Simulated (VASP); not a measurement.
These are vdW-DF-cx, VASP's PBE PAW potentials (set 64) (plane waves; VASP) values and carry that method's errors.

A VASP calculation is set up with these files.

**KPOINTS**
```
Automatic mesh
0
Gamma
7 7 7
0 0 0
```

File POSCAR:
```
Li2Se
1.0
  0.0000000000   2.9673170610   2.9673170610
  2.9673170610   0.0000000000   2.9673170610
  2.9673170610   2.9673170610   0.0000000000
Li Se
2 1
Cart
  1.4836585305   1.4836585305   1.4836585305
  4.4509755915   4.4509755915   4.4509755915
  0.0000000000   0.0000000000   0.0000000000
```

**INCAR**
```
! general
SYSTEM  =Li2Se
PREC    =Accurate
ENCUT   =520
LREAL   =.FALSE.
LASPH   =.TRUE.   ! aspherical one-centre terms

! electronic loop
EDIFF   =1E-7   ! SCF stop (eV)
NELM    =100
ALGO    =Normal
LMAXMIX =4   ! l cut-off of mixed one-centre charges

! smearing
ISMEAR  =0
SIGMA   =0.05   ! width (eV)

! functional
GGA     =CX
LUSE_VDW=.TRUE.
AGGAC   =0.0

! ions
ISIF    =2

! output
LWAVE   =.FALSE.
LCHARG  =.FALSE.
```

POTCAR, in this order: Li_sv Se (PBE.64 set). Program: vasp_std.

Output

File OSZICAR:
```
       N       E                     dE             d eps       ncg     rms          rms(c)
DAV:   1     0.432343181530E+02    0.43234E+02   -0.56660E+03   400   0.116E+03
DAV:   2    -0.182812430614E+01   -0.45062E+02   -0.42887E+02   502   0.198E+02
DAV:   3    -0.775063771180E+01   -0.59225E+01   -0.59075E+01   666   0.545E+01
DAV:   4    -0.802755570302E+01   -0.27692E+00   -0.27657E+00   574   0.123E+01
DAV:   5    -0.803080592319E+01   -0.32502E-02   -0.32500E-02   578   0.147E+00    0.275E+00
DAV:   6    -0.783270035584E+01    0.19811E+00   -0.34818E-01   422   0.270E+00    0.169E+00
DAV:   7    -0.781433915216E+01    0.18361E-01   -0.16387E-01   540   0.207E+00    0.724E-01
DAV:   8    -0.782084225561E+01   -0.65031E-02   -0.21170E-02   466   0.104E+00    0.212E-01
DAV:   9    -0.782080399574E+01    0.38260E-04   -0.13825E-03   540   0.234E-01    0.104E-01
DAV:  10    -0.782110590861E+01   -0.30191E-03   -0.55256E-04   422   0.158E-01    0.430E-02
DAV:  11    -0.782111101498E+01   -0.51064E-05   -0.15119E-05   558   0.355E-02    0.202E-02
DAV:  12    -0.782111679221E+01   -0.57772E-05   -0.12565E-05   438   0.249E-02    0.323E-03
DAV:  13    -0.782111667149E+01    0.12072E-06   -0.52505E-07   568   0.748E-03    0.219E-03
DAV:  14    -0.782111639621E+01    0.27528E-06   -0.10422E-07   388   0.324E-03    0.776E-04
DAV:  15    -0.782111646605E+01   -0.69844E-07   -0.22140E-08   216   0.144E-03
   1 F= -.78211165E+01 E0= -.78211165E+01  d E =-.298577E-23
```

### OUTCAR
```
------------------------ aborting loop because EDIFF is reached ----------------------------------------
  FORCE on cell =-STRESS in cart. coord.  units (eV):
  Direction    XX          YY          ZZ          XY          YZ          ZX
  --------------------------------------------------------------------------------------
  Total        0.3818741      0.3818741      0.3818741     -0.0000000     -0.0000000      0.0000000
  in kB       11.7087063     11.7087063     11.7087063     -0.0000000     -0.0000000      0.0000000
  external PRESSURE =      11.7087063 kB  Pullay stress =       0.0000000 kB
  volume of cell :       52.25
      direct lattice vectors                 reciprocal lattice vectors
     0.000000000  2.967317061  2.967317061    -0.168502384  0.168502384  0.168502384
     2.967317061  0.000000000  2.967317061     0.168502384 -0.168502384  0.168502384
     2.967317061  2.967317061  0.000000000     0.168502384  0.168502384 -0.168502384
 POSITION                                       TOTAL-FORCE (eV/Angst)
 -----------------------------------------------------------------------------------
      1.48366      1.48366      1.48366        -0.000000     -0.000000      0.000000
      4.45098      4.45098      4.45098         0.000000      0.000000     -0.000000
      0.00000      0.00000      0.00000        -0.000000     -0.000000      0.000000
 -----------------------------------------------------------------------------------
    total drift:                                0.000000     -0.000000      0.000000
  FREE ENERGIE OF THE ION-ELECTRON SYSTEM (eV)
  ---------------------------------------------------
  free  energy   TOTEN  =        -7.8211164661 eV

  energy  without entropy=       -7.8211164661  energy(sigma->0) =       -7.82111647
```
(Selected blocks of OUTCAR.)

File OUTCAR:
```
 val. band max:        1.1874952606   @ k =   0.0000   0.0000   0.0000

 cond. band min:       4.2366996912   @ k =   0.4286   0.4286   0.0000


 Fermi energy:         1.5260959326

 k-point     1 :       0.0000    0.0000    0.0000
  band No.  band energies     occupation
      1     -43.1814      2.00000
      2     -43.1532      2.00000
      3     -10.2934      2.00000
      4       1.1875      2.00000
      5       1.1875      2.00000
      6       1.1875      2.00000
      7       4.7192      0.00000
      8       6.9203      0.00000
      9       6.9204      0.00000
     10       6.9204      0.00000

 k-point     2 :       0.1429    0.0000    0.0000
  band No.  band energies     occupation
      1     -43.1798      2.00000
      2     -43.1546      2.00000
      3     -10.2266      2.00000
      4       0.3512      2.00000
      5       1.0657      2.00000
      6       1.0657      2.00000
      7       5.3206      0.00000
      8       7.2150      0.00000
      9       7.2152      0.00000
     10       7.4244      0.00000

 k-point     3 :       0.2857    0.0000    0.0000
  band No.  band energies     occupation
      1     -43.1756      2.00000
      2     -43.1583      2.00000
      3     -10.0660      2.00000
      4      -0.9291      2.00000
      5       0.8283      2.00000
      6       0.8284      2.00000
      7       6.0309      0.00000
      8       7.4565      0.00000
      9       7.4566      0.00000
     10       8.5036      0.00000

 k-point     4 :       0.4286    0.0000    0.0000
  band No.  band energies     occupation
      1     -43.1699      2.00000
      2     -43.1638      2.00000
      3      -9.9246      2.00000
      4      -1.7226      2.00000
      5       0.6649      2.00000
      6       0.6649      2.00000
      7       6.4480      0.00000
      8       7.2505      0.00000
      9       7.2506      0.00000
     10       9.1587      0.00000

 k-point     5 :       0.1429    0.1429    0.0000
...
```

The compound is Li2Se in the antifluorite structure. This cell is one point of a volume scan, at 0.97 of the reference volume.
